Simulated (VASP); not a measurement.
Calculation: PBE GGA, VASP's PBE PAW potentials (set 64) (plane waves; VASP).

The input files of a VASP run:

### INCAR
```
SIGMA = 0.1
EDIFF = 1E-7   # SCF stop (eV)
ISMEAR = 1   # Methfessel-Paxton
PREC = Accurate
LCHARG = .False.
ISIF = 2   # forces and stress, cell fixed
LMAXMIX = 6   # l cut-off of mixed one-centre charges
LWAVE = .False.
LASPH = .True.   # aspherical one-centre terms
ALGO = Normal   # blocked Davidson
LREAL = .False.
NELM = 100   # most electronic steps
SYSTEM = HgS
ENCUT = 480
GGA = PE   # PBE
```

POSCAR:
```
HgS
1
    0.0000000000     3.0147758687     3.0147758687
    2.9997769837     0.0000000000     3.0147758687
    2.9997769837     3.0147758687     0.0000000000
Hg S
1 1
Direct
  1.0000000000   1.0000000000   1.0000000000
  0.2500000000   0.2500000000   0.2500000000
```

File KPOINTS:
```
Automatic mesh
0
Gamma
10 10 10
0 0 0
```

POTCAR, in this order: Hg S (PBE.64 set). Program: vasp_std.

Unless said otherwise, spin-orbit coupling is left out, though it shifts the bands of the heavy elements here.

Q: Estimate the energy per atom (σ→0), band gap (on the k-mesh).

A: 
The energy per atom (σ→0) is -2.278 eV/atom and the band gap (on the k-mesh) is 0.01 eV.

### OSZICAR
```
...
DAV:  10    -0.455494664955E+01   -0.42077E-04   -0.27472E-04  2842   0.197E-01    0.746E-02
DAV:  11    -0.455495218951E+01   -0.55400E-05   -0.20260E-05  3097   0.368E-02    0.760E-02
DAV:  12    -0.455495626845E+01   -0.40789E-05   -0.44138E-06  2882   0.147E-02    0.488E-02
DAV:  13    -0.455497482826E+01   -0.18560E-04   -0.19758E-05  2697   0.370E-02    0.337E-02
DAV:  14    -0.455497449774E+01    0.33052E-06   -0.15811E-07  2824   0.437E-03    0.255E-02
DAV:  15    -0.455497340659E+01    0.10911E-05   -0.34663E-06  2832   0.117E-02    0.135E-02
DAV:  16    -0.455497343499E+01   -0.28397E-07   -0.19441E-07  2672   0.371E-03
   1 F= -.45549734E+01 E0= -.45550360E+01  d E =0.187820E-03
```

The compound is HgS in the zinc blende structure, metacinnabar; cinnabar is the stable form. This cell was stretched by 0.5% along two axes on purpose. The gap of 0.01 eV is read at Γ from the mesh's points alone and is far below the smearing width of 0.1 eV: PBE without spin-orbit coupling makes this phase in effect gapless, so the value shouldn't be taken for a semiconductor's gap.
